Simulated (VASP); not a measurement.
Method: PBE GGA with D4 dispersion, VASP's PBE PAW potentials (set 64) (plane waves; VASP).

A VASP calculation is set up with these files.

File KPOINTS:
```
k-points along high-symmetry lines
10
Line-mode
Reciprocal
  0.000000   0.000000   0.000000 ! GAMMA
  0.000000   0.500000   0.000000 ! M

  0.000000   0.500000   0.000000 ! M
 -0.333333   0.666667   0.000000 ! K

 -0.333333   0.666667   0.000000 ! K
  0.000000   0.000000   0.000000 ! GAMMA

  0.000000   0.000000   0.000000 ! GAMMA
  0.000000   0.000000   0.500000 ! A

  0.000000   0.000000   0.500000 ! A
  0.000000   0.500000   0.500000 ! L

  0.000000   0.500000   0.500000 ! L
 -0.333333   0.666667   0.500000 ! H

 -0.333333   0.666667   0.500000 ! H
  0.000000   0.000000   0.500000 ! A

  0.000000   0.500000   0.500000 ! L
  0.000000   0.500000   0.000000 ! M

 -0.333333   0.666667   0.500000 ! H
 -0.333333   0.666667   0.000000 ! K
```

INCAR:
```
LWAVE = .FALSE.
ISMEAR = 0
SIGMA = 0.05   # width (eV)
SYSTEM = MnAs
ICHARG = 11   # fixed density
MAGMOM = 2*2.8 2*-0.1
ALGO = Normal   # blocked Davidson
IVDW = 13
LORBIT = 11   # lm-projected
ENCUT = 520
ISPIN = 2
GGA = PE   # PBE
PREC = Accurate
NELM = 100
LASPH = .TRUE.   # aspherical one-centre terms
EDIFF = 1E-7   # SCF stop (eV)
LMAXMIX = 4   # l cut-off of mixed one-centre charges
LCHARG = .FALSE.
LREAL = .FALSE.
```

POSCAR:
```
MnAs
3.6030340
  0.5000001226  -0.8660254901   0.0000000000
  0.5000001226   0.8660254901   0.0000000000
  0.0000000000   0.0000000000   1.5088984953
Mn As
2 2
Cartesian
  0.5000001226  -0.8660254901   0.7544492476
  0.5000001226  -0.8660254901   0.0000000000
  0.5000001226   0.2886757407   0.3772246238
  0.5000001226  -0.2886757407   1.1316738715
```

POTCAR, in this order: Mn_pv As (PBE.64 set). Program: vasp_std. Read from the step before: CHGCAR.

Output of the run:

File OUTCAR:
```
 ion  position               nearest neighbor table
   1  0.000  0.000  0.500-   3 2.48   4 2.48   4 2.48   3 2.48   4 2.48   3 2.48   2 2.72   2 2.72
  LATTYP: Found a hexagonal cell.
 ALAT       =     3.6030344901
 C/A-ratio  =     1.5088982900
 Subroutine PRICEL returns:
 Original cell was already a primitive cell.
 Subroutine GETGRP returns: Found 24 space group operations
The static configuration has the point symmetry D_3d.
 The point group associated with its full space group is D_6h.
The dynamic configuration has the point symmetry D_3d.
The overall configuration has the point symmetry D_3d.
 Subroutine INISYM returns: Found 24 space group operations
   k-points           NKPTS =     90   k-points in BZ     NKDIM =     90   number of bands    NBANDS=     25
   number of dos      NEDOS =    301   number of ions     NIONS =      4
   total plane-waves  NPLWV =  31360
   dimension x,y,z NGX =    28 NGY =   28 NGZ =   40
   dimension x,y,z NGXF=    56 NGYF=   56 NGZF=   80
   ions per type =               2   2
   PREC   = accura    normal or accurate (medium, high low for compatibility)
   ISTART =      0    job   : 0-new  1-cont  2-samecut
   ICHARG =     11    charge: 1-file 2-atom 10-const
   ISPIN  =      2    spin polarized calculation?
   LNONCOLLINEAR =      F non collinear calculations
   LSORBIT =      F    spin-orbit coupling
...
```

### OSZICAR
```
       N       E                     dE             d eps       ncg     rms          rms(c)
DAV:   1     0.339005837384E+03    0.33901E+03   -0.20254E+04  9320   0.159E+03
DAV:   2    -0.988796241170E+01   -0.34889E+03   -0.33776E+03  9178   0.438E+02
DAV:   3    -0.274860322934E+02   -0.17598E+02   -0.16981E+02 10559   0.107E+02
DAV:   4    -0.278415329195E+02   -0.35550E+00   -0.35425E+00  9523   0.142E+01
DAV:   5    -0.278464332360E+02   -0.49003E-02   -0.49000E-02 10150   0.189E+00
DAV:   6    -0.278465865434E+02   -0.15331E-03   -0.15331E-03  9575   0.322E-01
DAV:   7    -0.278465933967E+02   -0.68532E-05   -0.68526E-05 10318   0.653E-02
DAV:   8    -0.278465937392E+02   -0.34249E-06   -0.34336E-06  9172   0.141E-02
DAV:   9    -0.278465937585E+02   -0.19352E-07   -0.18605E-07  6845   0.323E-03
   1 F= -.29603168E+02 E0= -.29600857E+02  d E =-.462179E-02  mag=     5.2678
```

### OUTCAR
```



 magnetization (x)

# of ion       s       p       d       tot
------------------------------------------
    1        0.034   0.023   2.626   2.683
    2        0.034   0.023   2.626   2.683
    3        0.004  -0.105   0.006  -0.095
    4        0.004  -0.105   0.006  -0.095
--------------------------------------------------
tot          0.076  -0.164   5.264   5.177
```
(Selected blocks of OUTCAR.)

### OUTCAR
```
 val. band max:        7.9622855021   @ k =   0.0000   0.0000   0.1111

 cond. band min:       7.9830554403   @ k =  -0.1111   0.5556   0.5000



 spin component 1

 k-point     1 :       0.0000    0.0000    0.0000
  band No.  band energies     occupation
      1     -41.7104      1.00000
      2     -41.7104      1.00000
      3     -41.6939      1.00000
      4     -41.6939      1.00000
      5     -41.5424      1.00000
      6     -41.3811      1.00000
      7      -5.9365      1.00000
      8      -2.8871      1.00000
      9       0.9804      1.00000
     10       3.5226      1.00000
     11       3.5226      1.00000
     12       4.4217      1.00000
     13       5.0430      1.00000
     14       5.0430      1.00000
     15       5.3559      1.00000
     16       5.3559      1.00000
     17       6.4605      1.00000
     18       6.4605      1.00000
     19       8.0574      0.01418
     20       8.6191      0.00000
     21       8.6191      0.00000
     22       9.8254      0.00000
     23      11.3910      0.00000
     24      11.3910      0.00000
     25      11.9375      0.00000

 k-point     2 :       0.0000    0.0556    0.0000
  band No.  band energies     occupation
      1     -41.7107      1.00000
      2     -41.7105      1.00000
      3     -41.6942      1.00000
      4     -41.6940      1.00000
      5     -41.5423      1.00000
      6     -41.3811      1.00000
      7      -5.8948      1.00000
      8      -2.8816      1.00000
      9       1.0295      1.00000
     10       3.5111      1.00000
     11       3.5351      1.00000
     12       4.4129      1.00000
     13       5.0010      1.00000
     14       5.0200      1.00000
     15       5.3103      1.00000
     16       5.3730      1.00000
     17       6.4396      1.00000
     18       6.4589      1.00000
     19       8.0470      0.02879
     20       8.3734      0.00000
     21       8.5579      0.00000
     22       9.8926      0.00000
...
```

The density is held fixed in this step, so its total energy and stress have no physical meaning. The occupations and magnetic moments are summed over k-points on the lines only, so they aren't those of a full mesh. This ferromagnetic state is a metal: the small distance between the printed band edges is not a gap.

The compound is MnAs in the NiAs type structure. It was relaxed first, which changed the volume by -11 %.
